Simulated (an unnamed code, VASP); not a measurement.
# TiS2 (1T-TiS2, 1 layer) in two plane-wave programs, part 2 of 2

Aim: how closely do two programs agree when they are given the same cell, functional and k mesh? Of the first pair: The structure shown is the start of the unnamed-code relaxation below; VASP solves that cell, so the two are compared at the walk's first step.

VASP 6.6.1 and the unnamed code.

So far: The structure; the unnamed code: relaxation, PBE; VASP: single point, PBE, start cell, pair 1.

### Step 3. VASP: single point, PBE, start cell, pair 1 (continued)

Level of this step: PBE, no spin polarisation; plane waves and PAW (S, Ti_sv) (VASP).

Numbers of over 12 decimals in the logs are rounded to 6 here.

Parts of OUTCAR (step 3):

```text
ion  position               nearest neighbor table
   1  0.667  0.333  0.438-   3 2.51   3 2.51   3 2.51
   2  0.333  0.667  0.562-   3 2.51   3 2.51   3 2.51
   3  0.000  0.000  0.500-   1 2.51   1 2.51   2 2.51   1 2.51   2 2.51   2 2.51

  LATTYP: Found a hexagonal cell.
 ALAT       =     3.4100000000
 C/A-ratio  =     7.3647750733

 Subroutine GETGRP returns: Found 12 space group operations
 (whereof 12 operations were pure point group operations)

The static configuration has the point symmetry D_3d.

 Found     19 irreducible k-points:

   k-points           NKPTS =     19   k-points in BZ     NKDIM =     19   number of bands    NBANDS=     18

   dimension x,y,z NGX =    24 NGY =   24 NGZ =  168
   dimension x,y,z NGXF=    48 NGYF=   48 NGZF=  336

   ENCUT  =  400.0 eV  29.40 Ry    5.42 a.u.   5.56  5.56 40.95*2*pi/ulx,y,z

   NELECT =      24.0000    total number of electrons

 k-points in reciprocal lattice and weights: Automatic mesh
   0.00000000  0.00000000  0.00000000       0.007
   0.08333333 -0.00000000  0.00000000       0.042
   0.16666667 -0.00000000  0.00000000       0.042
   0.25000000  0.00000000  0.00000000       0.042
   0.33333333 -0.00000000  0.00000000       0.042
   0.41666667 -0.00000000  0.00000000       0.042
   0.50000000  0.00000000  0.00000000       0.021
   0.08333333  0.08333333  0.00000000       0.042
   0.16666667  0.08333333  0.00000000       0.083
[...]
0.33333333  0.25000000  0.00000000       0.083
   0.33333333  0.33333333  0.00000000       0.014

 dipolmoment           0.000000      0.000000      0.000004 electrons x Angstroem

 average (electrostatic) potential at core
       1 -94.3599       2 -94.3598       3 -85.2029

 E-fermi :  -3.3468

 k-point     1 :       0.0000    0.0000    0.0000
  band No.  band energies     occupation
    ...
      6     -15.5673      2.00000
      7      -7.6784      2.00000
      8      -5.3983      2.00000
      9      -5.3983      2.00000
     10      -4.8698      2.00000
     11      -3.0675      0.00748
     12      -3.0675      0.00748
     13      -2.7098      0.00001
     14      -2.7098      0.00001
     15      -2.4846      0.00000
    ...

 k-point     2 :       0.0833   -0.0000    0.0000
  band No.  band energies     occupation
    ...
      8      -5.7390      2.00000
      9      -5.3796      2.00000
     10      -4.6171      2.00000
     11      -3.7520      1.99940
     12      -3.4304      1.68363
     13      -2.6421      0.00000
     14      -2.3752      0.00000
     15      -2.2445      0.00000
     16      -0.3611      0.00000
     17      -0.1642      0.00000
    ...

 k-point     3 :       0.1667   -0.0000    0.0000
  band No.  band energies     occupation
    ...
      8      -6.2406      2.00000
      9      -5.3454      2.00000
     10      -4.8524      2.00000
     11      -4.4129      2.00000
     12      -3.8643      1.99994
     13      -2.7579      0.00002
     14      -2.0280      0.00000
     15      -1.9526      0.00000
     16      -0.6956      0.00000
     17      -0.2385      0.00000
    ...

  Total       -1.8756167     -1.8756172     -4.6435800      0.0000000      0.0000000      0.0000000
  in kB      -11.8823233    -11.8823263    -29.4178009      0.0000000      0.0000000      0.0000000
  external PRESSURE =     -17.7274835 kB  Pullay stress =       0.0000000 kB

  energy-cutoff  :      400.00
  volume of cell :      252.90
      direct lattice vectors                 reciprocal lattice vectors
     3.410000000  0.000000000  0.000000000     0.293255132  0.169310908  0.000000000
    -1.705000000  2.953147000  0.000000000     0.000000000  0.338621816  0.000000000
     0.000000000  0.000000000 25.113883000     0.000000000  0.000000000  0.039818613

 POSITION                                       TOTAL-FORCE (eV/Angst)
 -----------------------------------------------------------------------------------
      1.70500      0.98438     11.00000        -0.000000     -0.000000      1.463399
      0.00000      1.96876     14.11388         0.000000      0.000000     -1.463399
      0.00000      0.00000     12.55694         0.000000      0.000000      0.000000
 -----------------------------------------------------------------------------------
    total drift:                               -0.000000      0.000512      0.001340

  FREE ENERGIE OF THE ION-ELECTRON SYSTEM (eV)
  ---------------------------------------------------
  free  energy   TOTEN  =       -19.7491261543 eV

  energy  without entropy=      -19.7429726034  energy(sigma->0) =      -19.74604938

 vacuum level on the upper side and lower side of the slab         2.561         2.561

 total charge
# of ion       s       p       d       tot
------------------------------------------
    1        1.360   2.321   0.000   3.681
    2        1.360   2.321   0.000   3.681
    3        2.172   6.156   1.730  10.058
--------------------------------------------------
tot          4.892  10.798   1.730  17.420

[... 3 further parts left out ...]
```

This run has no spin polarisation, so a moment on Ti, if there is one, isn't seen.

### Step 4. Differences

Known differences besides the potentials themselves: the cutoff is 420 eV in the unnamed code and 400 eV in VASP. Total energies have different zeros and are not compared.

Forces (eV/Å; atoms numbered as in POSCAR):

```
atom       unnamed x, y, z          VASP x, y, z
  S1   0.000, 0.000, 1.477   0.000, 0.000, 1.463
  S2  0.000, 0.000, -1.477  0.000, 0.000, -1.463
 Ti3   0.000, 0.000, 0.000   0.000, 0.000, 0.000
```

The forces differ by 6.2 meV/Å r.m.s., which is 0.9 % of the r.m.s. force of 0.690 eV/Å (both taken over all components). Where the cell holds vacuum, a pressure given here is an average over it and none of the material.

### Step 5. The unnamed code: relaxation, PBE

This run makes the geometry at which the two programs are then compared.

The structure compared here is the end of the unnamed-code relaxation.

This is the run of step 2 again, met here at its other cell.

### Step 6. VASP: single point, PBE, cell relaxed in part, pair 2

The same cell, functional, mesh and smearing now go to VASP, with its own data sets.

File INCAR:

```
SYSTEM = TiS2
PREC = Accurate
ENCUT = 500
EDIFF = 1E-06
NELM = 120
ISMEAR = -1
SIGMA = 0.05
LREAL = .FALSE.
ALGO = Normal
GGA = PE
NBANDS = 18
LASPH = .TRUE.
LORBIT = 11
LWAVE = .FALSE.
LCHARG = .FALSE.
ISIF = 2
LDIPOL = .TRUE.
IDIPOL = 3
DIPOL = 0.5 0.5 0.5
LVHAR = .TRUE.
GGA_COMPAT = .FALSE.
NELMDL = -8
```

File POSCAR:

```
TiS2
1.0
    3.4170185346      0.0000000000      0.0000000000
   -1.7085092673      2.9592248562      0.0000000000
    0.0000000000      0.0000000000     25.1138828923
S Ti
2 1
Direct
    0.6666666667      0.3333333333      0.4434886887
    0.3333333333      0.6666666667      0.5565112703
    0.0000000000      0.0000000000      0.5000000411
```

File KPOINTS:

```
Automatic mesh
0
Gamma
12 12 1
0 0 0
```

PAW data sets: S and Ti_sv (PBE family, release 64).

The run is started by

```sh
$ mpirun -np 1 vasp_std
```

The log of the run:

```text
[... set-up lines as in an earlier step ...]
 entering main loop
       N       E                     dE             d eps       ncg     rms          rms(c)
DAV:   1     0.169713451824E+03    0.16971E+03   -0.10704E+04   836   0.995E+02
DAV:   2     0.237018574334E+01   -0.16734E+03   -0.16428E+03   876   0.245E+02
DAV:   3    -0.226634873142E+02   -0.25034E+02   -0.24923E+02  1164   0.876E+01
DAV:   4    -0.237890720807E+02   -0.11256E+01   -0.11240E+01   974   0.181E+01
[...]
DAV:  26    -0.199572721074E+02   -0.32753E-05   -0.10756E-07   560   0.196E-03    0.721E-04
DAV:  27    -0.199572735414E+02   -0.14340E-05   -0.41653E-08   486   0.822E-04    0.330E-04
DAV:  28    -0.199572743442E+02   -0.80280E-06   -0.39433E-08   524   0.113E-03
   1 F= -.19957274E+02 E0= -.19955522E+02  d E =-.350563E-02
```

From OUTCAR (step 6):

```text
  Total       -0.1048927     -0.1048927     -0.0280436      0.0000000      0.0000000      0.0000000
  in kB       -0.6617844     -0.6617844     -0.1769316      0.0000000      0.0000000      0.0000000
  external PRESSURE =      -0.5001668 kB  Pullay stress =       0.0000000 kB

 POSITION                                       TOTAL-FORCE (eV/Angst)
 -----------------------------------------------------------------------------------
      1.70851      0.98641     11.13772         0.000000     -0.000000     -0.000059
     -0.00000      1.97282     13.97616         0.000000      0.000000      0.000059
      0.00000      0.00000     12.55694        -0.000000      0.000000      0.000000
 -----------------------------------------------------------------------------------
    total drift:                                0.000000     -0.000000     -0.001826

  FREE ENERGIE OF THE ION-ELECTRON SYSTEM (eV)
  ---------------------------------------------------
  free  energy   TOTEN  =       -19.9572743442 eV

  energy  without entropy=      -19.9537687098  energy(sigma->0) =      -19.95552153

[... 1 part as in an earlier step ...]

[... 2 further parts left out ...]
[key lines of the parts left out:]
E-fermi :  -3.2542
```

The gap is under twice the smearing width, so the edge states are partly filled and the run can't tell a small gap from a semimetal.

### Step 7. Comparison

What differs besides the data sets and the points named for the pairs above, as far as they apply: the cutoff is 420 eV in the unnamed code and 500 eV in VASP; the unnamed code's pressure holds a Pulay correction, VASP's none. Total energies have different zeros and are not compared.

Both answers:

```
      quantity  unnamed  VASP  difference
pressure (GPa)   -0.03  -0.05       +0.02
```

The largest component of a force difference here is 8 meV/Å. Where the cell holds vacuum, a pressure given here is an average over it and none of the material.

### Step 8. Summary of results

```json
{
  "r.m.s. force difference (single point, PBE, start cell, pair 1)": "0.90 % of the r.m.s. force",
  "difference in pressure (single point, PBE, cell relaxed in part, pair 2)": "0.017 GPa"
}
```

In words: The r.m.s. force difference is 0.90 % of the r.m.s. force (single point, PBE, start cell, pair 1), within the 3 % picked in this series as the mark of a large difference. How closely two codes agree says nothing of how well the functional describes the real material.

[Lines on the potential files, build, host, timing and source positions are cut from VASP's logs without a mark.]

[Logs are printed without paths, hosts, clocks, repeated set-up lines and the standing remarks that a program may print on its own settings, such as how far it seeks lower states.]

[Hosts, paths, dates, database ids (printed as entryN), source tags and the programs' standing remarks are cut or masked in the printed files.]

[VASP runs that did not converge can be left out without a line of their own.]
